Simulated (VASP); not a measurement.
# TiP (F-43m) in VASP: further runs

The runs below take TiP through single point, with PBE, r2SCAN.

All numbers are computed with VASP 6.6.1; they aren't measurements. Logs are shortened: lines on timing, memory, paths and dates and some standing lists are left out, and cuts for length are marked.

**1. The cell of the first run**

It takes space group F-43m (No. 216, cubic). The conventional cell has a = 4.953 Å, b = 4.953 Å, c = 4.953 Å, α = 90.00°, β = 90.00°, γ = 90.00°. Within 2.8 Å of Ti (site symmetry -43m) lie 4 P at 2.14 Å. P (site symmetry -43m) has 4 Ti at 2.14 Å within 2.8 Å.

**2. Single point, PBE**

Input file INCAR:

```
PREC = Accurate
ENCUT = 500
EDIFF = 1E-6
ISMEAR = 0
SIGMA = 0.05
LREAL = False
LASPH = True
NELM = 120
ALGO = Normal
ISIF = 2
LWAVE = False
LCHARG = False
GGA = PE
NBANDS = 16
GGA_COMPAT = False
```

Input file KPOINTS:

```
regular mesh
0
Gamma
  8 8 8
```

Input file POSCAR:

```
TiP
1.0
    0.0000000000      2.4765813110      2.4765813110
    2.4765813110      0.0000000000      2.4765813110
    2.4765813110      2.4765813110      0.0000000000
Ti P
1 1
Direct
    0.0000000000      0.0000000000      0.0000000000
    0.2500000000      0.2500000000      0.2500000000
```

Potentials or basis: VASP PAW PBE potentials, release 64 (Ti_sv, P).

Command:

```console
> cat potpaw_PBE.64/Ti_sv/POTCAR potpaw_PBE.64/P/POTCAR > POTCAR
> mpirun -np 1 vasp_std > vasp.out
```

OUTCAR:

```text
PREC = Accurate
   ENCUT = 500
   EDIFF = 1E-6
   ISMEAR = 0
   LREAL = False
   LASPH = True
   NELM = 120
   ISIF = 2
   GGA = PE

 ion  position               nearest neighbor table
   1  0.000  0.000  0.000-   2 2.14   2 2.14   2 2.14   2 2.14
   2  0.250  0.250  0.250-   1 2.14   1 2.14   1 2.14   1 2.14

  LATTYP: Found a face centered cubic cell.
 ALAT       =     4.9531626220

  Lattice vectors:

 A1 = (   0.0000000000,   2.4765813110,   2.4765813110)
 A2 = (   2.4765813110,   0.0000000000,   2.4765813110)
 A3 = (   2.4765813110,   2.4765813110,   0.0000000000)

Analysis of symmetry for initial positions (statically):
=====================================================================
 Subroutine PRICEL returns:
 Original cell was already a primitive cell.

 Routine SETGRP: Setting up the symmetry group for a
 face centered cubic supercell.

 Subroutine GETGRP returns: Found 24 space group operations
 (whereof 24 operations were pure point group operations)
 out of a pool of 48 trial point group operations.

The static configuration has the point symmetry T_d .

Analysis of symmetry for dynamics (positions and initial velocities):
=====================================================================
 Subroutine PRICEL returns:
 Original cell was already a primitive cell.

 Routine SETGRP: Setting up the symmetry group for a
 face centered cubic supercell.

 Subroutine GETGRP returns: Found 24 space group operations
 (whereof 24 operations were pure point group operations)
 out of a pool of 48 trial point group operations.

The dynamic configuration has the point symmetry T_d .

 Subroutine INISYM returns: Found 24 space group operations
 (whereof 24 operations are pure point group operations),
 and found     1 'primitive' translations

----------------------------------------------------------------------------------------

                                     Primitive cell

  volume of cell :      30.3800

  direct lattice vectors                    reciprocal lattice vectors
     0.000000000  2.476581311  2.476581311    -0.201891211  0.201891211  0.201891211
     2.476581311  0.000000000  2.476581311     0.201891211 -0.201891211  0.201891211
     2.476581311  2.476581311  0.000000000     0.201891211  0.201891211 -0.201891211

  length of vectors
     3.502414878  3.502414878  3.502414878     0.349685835  0.349685835  0.349685835

[... 78 lines left out ...]
   ENCUT  =  500.0 eV  36.75 Ry    6.06 a.u.   6.39  6.39  6.39*2*pi/ulx,y,z
   NELM   =    120;   NELMIN=  2; NELMDL= -5     # of ELM steps
   EDIFF  = 0.1E-05   stopping-criterion for ELM
   LREAL  =      F    real-space projection
   EDIFFG = 0.1E-04   stopping-criterion for IOM
   NSW    =      0    number of steps for IOM
   IBRION =     -1    ionic relax: 0-MD 1-quasi-New 2-CG
   NFREE  =      0    steps in history (QN), initial steepest desc. (CG)
   ISIF   =      2    stress and relaxation
   ISYM   =      2    0-nonsym 1-usesym 2-fastsym
   POTIM  = 0.5000    time-step for ionic-motion
   TEBEG  =    0.0;   TEEND  =   0.0 temperature during run
   PSTRESS=    0.0 pullay stress
   NELECT =      17.0000    total number of electrons
   NUPDOWN=      -1.0000    fix difference up-down
   EMIN   =  10.00;   EMAX   =-10.00  energy-range for DOS
   EFERMI =   0.00;   METHOD = LEGACY
   ISMEAR =     0;   SIGMA  =   0.05  broadening in eV -4-tet -1-fermi 0-gaus
   EFERMI_NEDOS =   21; number of points for ismear=-14 and -15
   IALGO  =     38    algorithm
   IMIX   =      4    mixing-type and parameters
     AMIX     =   0.40;   BMIX     =  1.00
     AMIX_MAG =   1.60;   BMIX_MAG =  1.00
  volume/ion in A,a.u.               =      15.19       102.51
  Fermi-wavevector in a.u.,A,eV,Ry     =   1.349052  2.549338 24.761788  1.819940
  Thomas-Fermi vector in A             =   2.476670
   LORBIT       =      0    0 simple, 1 ext, 2 COOP (PROOUT), +10 PAW based schemes
   GGA     = PE    functional components
   LHFCALC =     F    Hartree Fock is set to
   AEXX    =    0.0000 exact exchange contribution
   IVDW    =     0    specifies the selected vdW correction
   LEPSILON=     F    determine dielectric tensor
   LRPA    =     F    only Hartree local field effects (RPA)
 non-spin polarized calculation
 Gauss-broadening in eV      SIGMA  =   0.05
  energy-cutoff  :      500.00
  volume of cell :       30.38
 maximum number of plane-waves:       784
 NGX is ok and might be reduce to    28
   NGX = 13   NGY = 13   NGZ = 13

 number of electron      17.0000004 magnetization

 Free energy of the ion-electron system (eV)
  ---------------------------------------------------
  ext. energy  EPLUGINS =         0.00000000
  ---------------------------------------------------
  free energy    TOTEN  =       -12.57064293 eV

  energy without entropy =      -12.56928361  energy(sigma->0) =      -12.56996327

 E-fermi :   8.8203     XC(G=0): -11.3097

 val. band max:        8.7960037233   @ k =   0.2500   0.1250   0.0000
 cond. band min:       8.8943160960   @ k =   0.5000   0.2500   0.1250
 fundamental gap:      0.0983123728
 Fermi energy:         8.8202569061

 k-point     1 :       0.0000    0.0000    0.0000
  band No.  band energies     occupation
      1     -47.7382      2.00000
      2     -24.0755      2.00000
      3     -24.0755      2.00000
      4     -24.0755      2.00000
      5      -3.4659      2.00000
      6       5.5291      2.00000
[... 433 lines left out ...]
      3     -24.1429      2.00000
      4     -24.1133      2.00000
      5      -1.2527      2.00000
      6       4.1973      2.00000
[... 8 lines left out ...]
     15      19.0920      0.00000
     16      20.0672      0.00000

 [... further k-points ...]

------------------------ aborting loop because EDIFF is reached ----------------------------------------

  FORCE on cell =-STRESS in cart. coord.  units (eV):
  Direction    XX          YY          ZZ          XY          YZ          ZX
  --------------------------------------------------------------------------------------
  -------------------------------------------------------------------------------------
  Total       10.6108463     10.6108463     10.6108463     -0.0000000      0.0000000      0.0000000
  in kB      559.5937265    559.5937265    559.5937265     -0.0000000      0.0000000      0.0000000
  external PRESSURE =     559.5937265 kB  Pullay stress =       0.0000000 kB

 VOLUME and BASIS-vectors are now :
 -----------------------------------------------------------------------------
  energy-cutoff  :      500.00
  volume of cell :       30.38
      direct lattice vectors                 reciprocal lattice vectors
     0.000000000  2.476581311  2.476581311    -0.201891211  0.201891211  0.201891211
     2.476581311  0.000000000  2.476581311     0.201891211 -0.201891211  0.201891211
     2.476581311  2.476581311  0.000000000     0.201891211  0.201891211 -0.201891211

 POSITION                                       TOTAL-FORCE (eV/Angst)
 -----------------------------------------------------------------------------------
      0.00000      0.00000      0.00000        -0.000000     -0.000000     -0.000000
      1.23829      1.23829      1.23829         0.000000      0.000000      0.000000
 -----------------------------------------------------------------------------------
    total drift:                                0.000001      0.000001      0.000001

  FREE ENERGIE OF THE ION-ELECTRON SYSTEM (eV)
  ---------------------------------------------------
  free  energy   TOTEN  =       -12.5706429258 eV

  energy  without entropy=      -12.5692836103  energy(sigma->0) =      -12.56996327
```

OSZICAR:

```text
N       E                     dE             d eps       ncg     rms          rms(c)
DAV:   1     0.131546581904E+03    0.13155E+03   -0.76393E+03   936   0.108E+03
DAV:   2    -0.611923648169E+01   -0.13767E+03   -0.13050E+03   968   0.310E+02
DAV:   3    -0.143044152212E+02   -0.81852E+01   -0.80612E+01  1392   0.741E+01
DAV:   4    -0.145709367030E+02   -0.26652E+00   -0.26641E+00  1080   0.122E+01
DAV:   5    -0.145789219603E+02   -0.79853E-02   -0.79836E-02  1368   0.193E+00    0.166E+01
DAV:   6    -0.125606721691E+02    0.20182E+01   -0.64823E+00  1232   0.336E+01    0.584E+00
DAV:   7    -0.125443994653E+02    0.16273E-01   -0.70208E-01  1032   0.996E+00    0.485E+00
DAV:   8    -0.125735532553E+02   -0.29154E-01   -0.90252E-02  1304   0.279E+00    0.545E-01
DAV:   9    -0.125702417974E+02    0.33115E-02   -0.21608E-02  1088   0.168E+00    0.243E-01
DAV:  10    -0.125705738144E+02   -0.33202E-03   -0.10517E-03  1048   0.354E-01    0.138E-01
DAV:  11    -0.125706943643E+02   -0.12055E-03   -0.73428E-04  1232   0.322E-01    0.776E-02
DAV:  12    -0.125706421054E+02    0.52259E-04   -0.20369E-04  1040   0.204E-01    0.126E-02
DAV:  13    -0.125706429258E+02   -0.82044E-06   -0.90607E-06  1192   0.273E-02
   1 F= -.12570643E+02 E0= -.12569963E+02  d E =-.135932E-02
```

stdout:

```text
POSCAR found type information on POSCAR TiP
 POSCAR found :  2 types and       2 ions
 scaLAPACK will be used
 LDA part: xc-table for (Slater+PW92), standard interpolation
 POSCAR, INCAR and KPOINTS ok, starting setup
 FFT: planning ... GRIDC
 FFT: planning ... GRID_SOFT
 FFT: planning ... GRID
 WAVECAR not read
 entering main loop
```

It took 16 s on 1 thread of Intel Xeon 8481C, shared host; peak memory 0.16 GiB.

What came out:

| Quantity | Value |
| --- | --- |
| Free energy | -12.5706 eV |
| Pressure | 56.0 GPa |
| Band gap on the k mesh | zero (an odd number of electrons rules out a gap without spin polarisation) |

Levels at points of the mesh, in eV from the Fermi level:
| k point | band 5 | band 6 | band 7 | band 8 | band 9 | band 10 | band 11 | band 12 |
| --- | --- | --- | --- | --- | --- | --- | --- | --- |
| (0.00, 0.00, 0.00) | -12.29 | -3.29 | -3.29 | -3.29 | 0.68 | 0.68 | 5.74 | 6.99 |
| (0.50, 0.00, 0.00) | -10.39 | -5.00 | -2.85 | -2.85 | 1.23 | 1.23 | 1.66 | 4.58 |
| (0.50, 0.50, 0.00) | -9.72 | -5.51 | -1.65 | -1.65 | -1.22 | 1.93 | 2.07 | 2.21 |

Caveat: the cell stands under pressure; an odd number of electrons without spin polarisation forces a metal; a magnetic or distorted state may lie lower.

**3. Single point, r2SCAN (22.71 Å³/atom)**

This run uses another cell than the first one, of 22.71 Å³/atom.

Input file POSCAR:

```
TiP
1.0
    0.0000000000      2.8317421929      2.8317421929
    2.8317421929      0.0000000000      2.8317421929
    2.8317421929      2.8317421929      0.0000000000
Ti P
1 1
Direct
    0.0000000000      0.0000000000      0.0000000000
    0.2500000000      0.2500000000      0.2500000000
```

Input file INCAR.step1:

```
PREC = Accurate ; ENCUT = 550
ISMEAR = 0 ; SIGMA = 0.05
LREAL = False ; LASPH = True
NELM = 120 ; NBANDS = 16
GGA = PE ; ALGO = Normal
EDIFF = 1E-5 ; LWAVE = True
LCHARG = False ; GGA_COMPAT = False
```

Input file INCAR.step2:

```
PREC = Accurate ; ENCUT = 550
EDIFF = 1E-6 ; ISMEAR = 0
SIGMA = 0.05 ; LREAL = False
LASPH = True ; NELM = 120
ALGO = Normal ; ISIF = 2
LWAVE = False ; LCHARG = False
METAGGA = R2SCAN ; LMIXTAU = True
NBANDS = 16 ; ISTART = 1
GGA_COMPAT = False
```

Input file KPOINTS:

```
regular mesh
0
Gamma
  10 10 10
```

Potentials or basis: VASP PAW PBE potentials, release 64 (Ti_sv, P).

Command:

```console
> cat potpaw_PBE.64/Ti_sv/POTCAR potpaw_PBE.64/P/POTCAR > POTCAR
> cp INCAR.step1 INCAR
> mpirun -np 1 vasp_std > vasp.out
> cp INCAR.step2 INCAR
> mpirun -np 1 vasp_std > vasp.out
```

Run time: 90 s. Hardware: 1 thread of Intel Xeon 8481C, shared host; peak memory 0.2 GiB.

The run converged. Its results:

```
Free energy            : -23.1663 eV
Pressure               : -5.4 GPa
Band gap on the k mesh : zero (an odd number of electrons rules out a gap without spin polarisation)
```

Levels at points of the mesh, in eV from the Fermi level:
```tsv
k point	band 5	band 6	band 7	band 8	band 9	band 10	band 11	band 12
(0.00, 0.00, 0.00)	-11.53	-2.91	-2.91	-2.91	0.57	0.57	3.67	4.53
(0.50, 0.00, 0.00)	-10.50	-4.37	-2.60	-2.60	0.78	0.78	0.78	2.84
(0.50, 0.50, 0.00)	-10.17	-4.42	-2.19	-2.19	-0.60	1.06	1.21	1.32
```

Caveat: the cell stands under tension; the PAW data sets were made with another functional, which shifts forces and pressure a little; an odd number of electrons without spin polarisation forces a metal; a magnetic or distorted state may lie lower.

The gap in the log of VASP goes by the Fermi energy; the results here count the filled bands.